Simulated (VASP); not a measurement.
Method: vdW-DF2, VASP's PBE PAW potentials (set 64) (plane waves; VASP 6.6.1).

VASP ran on this input.

KPOINTS:
```
kpoints
0
G
 5 5 5
```

**INCAR**
```
! general
SYSTEM  =KMgF3
PREC    =Accurate
ENCUT   =520
LREAL   =.False.
LASPH   =.True.

! electronic loop
EDIFF   =1E-6
NELM    =100
ALGO    =Normal

! smearing
ISMEAR  =0
SIGMA   =0.05

! functional
GGA     =ML
LUSE_VDW=.True.
AGGAC   =0.0
ZAB_VDW =-1.8867

! ions
IBRION  =2
NSW     =60
ISIF    =3
EDIFFG  =-0.02

! output
LWAVE   =.False.
LCHARG  =.False.
```

### POSCAR
```
KMgF3
1.0
  3.9900000000   0.0000000000   0.0000000000
  0.0000000000   3.9900000000   0.0000000000
  0.0000000000   0.0000000000   3.9900000000
K Mg F
1 1 3
Cart
  0.0000000000   0.0000000000   0.0000000000
  1.9950000000   1.9950000000   1.9950000000
  1.9950000000   0.0000000000   1.9950000000
  0.0000000000   1.9950000000   1.9950000000
  1.9950000000   1.9950000000   0.0000000000
```

POTCAR, in this order: K_sv Mg F (PBE.64 set). Program: vasp_std.

The resulting files:

**OSZICAR**
```
       N       E                     dE             d eps       ncg     rms          rms(c)
DAV:   1     0.254415755287E+03    0.25442E+03   -0.18085E+04   400   0.157E+03
DAV:   2    -0.917230042484E+01   -0.26359E+03   -0.25841E+03   516   0.395E+02
DAV:   3    -0.194147472779E+02   -0.10242E+02   -0.10219E+02   476   0.775E+01
DAV:   4    -0.198487512756E+02   -0.43400E+00   -0.43299E+00   696   0.119E+01
DAV:   5    -0.198502731688E+02   -0.15219E-02   -0.15218E-02   468   0.748E-01    0.107E+01
DAV:   6    -0.167893578297E+02    0.30609E+01   -0.13595E+01   444   0.270E+01    0.425E+00
DAV:   7    -0.167543894012E+02    0.34968E-01   -0.35358E-01   532   0.419E+00    0.270E+00
DAV:   8    -0.167057067014E+02    0.48683E-01   -0.10067E-01   452   0.321E+00    0.357E-01
DAV:   9    -0.167042677389E+02    0.14390E-02   -0.20972E-02   508   0.101E+00    0.127E-01
DAV:  10    -0.167042906667E+02   -0.22928E-04   -0.18357E-03   516   0.292E-01    0.550E-02
DAV:  11    -0.167042846290E+02    0.60377E-05   -0.31807E-05   476   0.456E-02    0.369E-02
DAV:  12    -0.167042849013E+02   -0.27229E-06   -0.28850E-05   448   0.543E-02    0.110E-02
DAV:  13    -0.167042850013E+02   -0.99973E-07   -0.13592E-06   324   0.926E-03
   1 F= -.16704285E+02 E0= -.16704285E+02  d E =-.167043E+02
       N       E                     dE             d eps       ncg     rms          rms(c)
DAV:   1    -0.172662405815E+02   -0.56196E+00   -0.10492E+01   420   0.303E+01    0.591E+00
DAV:   2    -0.167661015982E+02    0.50014E+00   -0.25113E+00   424   0.123E+01    0.104E+00
DAV:   3    -0.167391935342E+02    0.26908E-01   -0.48372E-02   524   0.194E+00    0.825E-01
DAV:   4    -0.167337325536E+02    0.54610E-02   -0.21168E-02   660   0.790E-01    0.658E-01
DAV:   5    -0.167342575530E+02   -0.52500E-03   -0.18584E-03   616   0.318E-01    0.911E-02
DAV:   6    -0.167340243171E+02    0.23324E-03   -0.13415E-03   656   0.268E-01    0.378E-02
DAV:   7    -0.167340363415E+02   -0.12024E-04   -0.94570E-05   524   0.513E-02    0.108E-02
DAV:   8    -0.167340364216E+02   -0.80059E-07   -0.16042E-06   392   0.969E-03
   2 F= -.16734036E+02 E0= -.16734036E+02  d E =-.297514E-01
```

OUTCAR:
```
------------------------ aborting loop because EDIFF is reached ----------------------------------------
  FORCE on cell =-STRESS in cart. coord.  units (eV):
  Direction    XX          YY          ZZ          XY          YZ          ZX
  --------------------------------------------------------------------------------------
  Total        0.0526312      0.0526312      0.0526312      0.0000000      0.0000000      0.0000000
  in kB        1.2744609      1.2744609      1.2744609      0.0000000      0.0000000      0.0000000
  external PRESSURE =       1.2744609 kB  Pullay stress =       0.0000000 kB
  volume of cell :       66.16
      direct lattice vectors                 reciprocal lattice vectors
     4.044602131  0.000000000 -0.000000000     0.247243108  0.000000000  0.000000000
    -0.000000000  4.044602131  0.000000000    -0.000000000  0.247243108  0.000000000
     0.000000000 -0.000000000  4.044602131     0.000000000 -0.000000000  0.247243108
 POSITION                                       TOTAL-FORCE (eV/Angst)
 -----------------------------------------------------------------------------------
      0.00000      0.00000      0.00000         0.000000      0.000000      0.000000
      2.02230      2.02230      2.02230         0.000000      0.000000      0.000000
      2.02230      0.00000      2.02230         0.000000     -0.000000      0.000000
     -0.00000      2.02230      2.02230        -0.000000     -0.000000      0.000000
      2.02230      2.02230     -0.00000         0.000000      0.000000      0.000000
 -----------------------------------------------------------------------------------
    total drift:                                0.000000      0.000000     -0.000000
  FREE ENERGIE OF THE ION-ELECTRON SYSTEM (eV)
  ---------------------------------------------------
  free  energy   TOTEN  =       -16.7340364216 eV

  energy  without entropy=      -16.7340364216  energy(sigma->0) =      -16.73403642

 reached required accuracy - stopping structural energy minimisation
```
(Selected blocks of OUTCAR.)

CONTCAR:
```
KMgF3
   1.00000000000000
     4.0446021308919233    0.0000000000000000   -0.0000000000000000
    -0.0000000000000000    4.0446021308919233    0.0000000000000000
     0.0000000000000000   -0.0000000000000000    4.0446021308919233
  K               Mg              F
     1     1     3
Direct
     0.0000000000000000    0.0000000000000000    0.0000000000000000
     0.5000000000000000    0.5000000000000000    0.5000000000000000
     0.5000000000000000    0.0000000000000000    0.5000000000000000
     0.0000000000000000    0.5000000000000000    0.5000000000000000
     0.5000000000000000    0.5000000000000000    0.0000000000000000
```

**OUTCAR**
```
 val. band max:       -2.2420522358   @ k =   0.4000   0.4000   0.4000

 cond. band min:       4.8033177035   @ k =   0.0000   0.0000   0.0000


 Fermi energy:        -1.9560694822

 k-point     1 :       0.0000    0.0000    0.0000
  band No.  band energies     occupation
      1     -27.8970      2.00000
      2     -22.0813      2.00000
      3     -21.4841      2.00000
      4     -21.4841      2.00000
      5     -11.3662      2.00000
      6     -11.3662      2.00000
      7     -11.3662      2.00000
      8      -4.4812      2.00000
      9      -4.4812      2.00000
     10      -4.4812      2.00000
     11      -2.7676      2.00000
     12      -2.7676      2.00000
     13      -2.7676      2.00000
     14      -2.5011      2.00000
     15      -2.5011      2.00000
     16      -2.5011      2.00000
     17       4.8033      0.00000
     18       7.7807      0.00000
     19       7.7807      0.00000
     20       9.9946      0.00000

 k-point     2 :       0.2000    0.0000    0.0000
  band No.  band energies     occupation
      1     -27.8895      2.00000
      2     -22.0409      2.00000
      3     -21.5312      2.00000
      4     -21.4807      2.00000
      5     -11.3648      2.00000
      6     -11.3504      2.00000
      7     -11.3504      2.00000
      8      -4.4486      2.00000
      9      -4.4363      2.00000
     10      -4.4363      2.00000
     11      -2.8475      2.00000
     12      -2.8389      2.00000
     13      -2.8389      2.00000
     14      -2.8347      2.00000
     15      -2.5676      2.00000
     16      -2.5676      2.00000
     17       5.4604      0.00000
     18       8.1068      0.00000
     19       8.1387      0.00000
     20      10.1547      0.00000

 k-point     3 :       0.4000    0.0000    0.0000
  band No.  band energies     occupation
      1     -27.8773      2.00000
      2     -21.9530      2.00000
      3     -21.6296      2.00000
      4     -21.4766      2.00000
      5     -11.3626      2.00000
...
```

Energy and stress use the plane-wave basis of the starting cell.

The compound is KMgF3 in the cubic perovskite structure. This run relaxes it. Symmetry was kept, so distortions that lower it aren't found. The start is an ideal cubic cell with a = 3.99 Å, not yet relaxed with this functional.
